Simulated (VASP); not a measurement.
Method: PBE GGA, VASP's PBE PAW potentials (set 64) (plane waves; VASP).

Input for VASP

### POSCAR
```
ErN
1
    0.0000000000     2.4088000000     2.4088000000
    2.4088000000     0.0000000000     2.4088000000
    2.4088000000     2.4088000000     0.0000000000
Er N
1 1
Direct
  0.0000000000   0.0000000000   0.0000000000
  0.5000000000   0.5000000000   0.5000000000
```

### INCAR
```
ALGO = Normal
EDIFF = 1E-6
ENCUT = 520
GGA = PE
ISIF = 2
ISMEAR = 0
LASPH = .TRUE.
LCHARG = .FALSE.
LMAXMIX = 6
LREAL = .FALSE.
LWAVE = .FALSE.
NELM = 100
PREC = Accurate
SIGMA = 0.05
SYSTEM = ErN
```

KPOINTS:
```
kpoints
0
G
9 9 9
```

POTCAR, in this order: Er_3 N (PBE.64 set). Program: vasp_std.

Output

**OSZICAR**
```
       N       E                     dE             d eps       ncg     rms          rms(c)
DAV:   1     0.436473200816E+02    0.43647E+02   -0.69570E+03  1163   0.134E+03
DAV:   2    -0.150437476741E+02   -0.58691E+02   -0.54493E+02  1304   0.430E+02
DAV:   3    -0.186162911446E+02   -0.35725E+01   -0.35314E+01  1256   0.867E+01
DAV:   4    -0.186636052125E+02   -0.47314E-01   -0.47229E-01  1210   0.622E+00
DAV:   5    -0.186640744268E+02   -0.46921E-03   -0.46867E-03  1256   0.521E-01    0.283E+01
DAV:   6    -0.165064418100E+02    0.21576E+01   -0.16603E+01  1329   0.353E+01    0.249E+01
DAV:   7    -0.163948467113E+02    0.11160E+00   -0.90443E-01  1364   0.896E+00    0.162E+01
DAV:   8    -0.163979297360E+02   -0.30830E-02   -0.55351E-02  1230   0.391E+00    0.316E+00
DAV:   9    -0.163965952915E+02    0.13344E-02   -0.41058E-03  1246   0.663E-01    0.572E-01
DAV:  10    -0.163967551542E+02   -0.15986E-03   -0.41011E-04  1181   0.239E-01    0.112E-01
DAV:  11    -0.163967510767E+02    0.40775E-05   -0.24203E-05  1246   0.598E-02    0.153E-02
DAV:  12    -0.163967510440E+02    0.32618E-07   -0.26529E-06   980   0.210E-02
   1 F= -.16396751E+02 E0= -.16396735E+02  d E =-.330226E-04
```

### OUTCAR
```
------------------------ aborting loop because EDIFF is reached ----------------------------------------
  FORCE on cell =-STRESS in cart. coord.  units (eV):
  Direction    XX          YY          ZZ          XY          YZ          ZX
  --------------------------------------------------------------------------------------
  Total        0.5074827      0.5074827      0.5074827     -0.0000000     -0.0000000      0.0000000
  in kB       29.0870422     29.0870422     29.0870422     -0.0000000     -0.0000000      0.0000000
  external PRESSURE =      29.0870422 kB  Pullay stress =       0.0000000 kB
  volume of cell :       27.95
      direct lattice vectors                 reciprocal lattice vectors
     0.000000000  2.408800000  2.408800000    -0.207572235  0.207572235  0.207572235
     2.408800000  0.000000000  2.408800000     0.207572235 -0.207572235  0.207572235
     2.408800000  2.408800000  0.000000000     0.207572235  0.207572235 -0.207572235
  FREE ENERGIE OF THE ION-ELECTRON SYSTEM (eV)
  ---------------------------------------------------
  free  energy   TOTEN  =       -16.3967510440 eV

  energy  without entropy=      -16.3967180214  energy(sigma->0) =      -16.39673453
```
(Selected blocks of OUTCAR.)

The 4f electrons are frozen in the core of the lanthanide potential, so 4f levels, which can set the real gap, and their magnetism are missing.

The structure comes from a computed database's ErN entry (Fm-3m); how it stands against other phases isn't given here. The cell was not relaxed at this level.
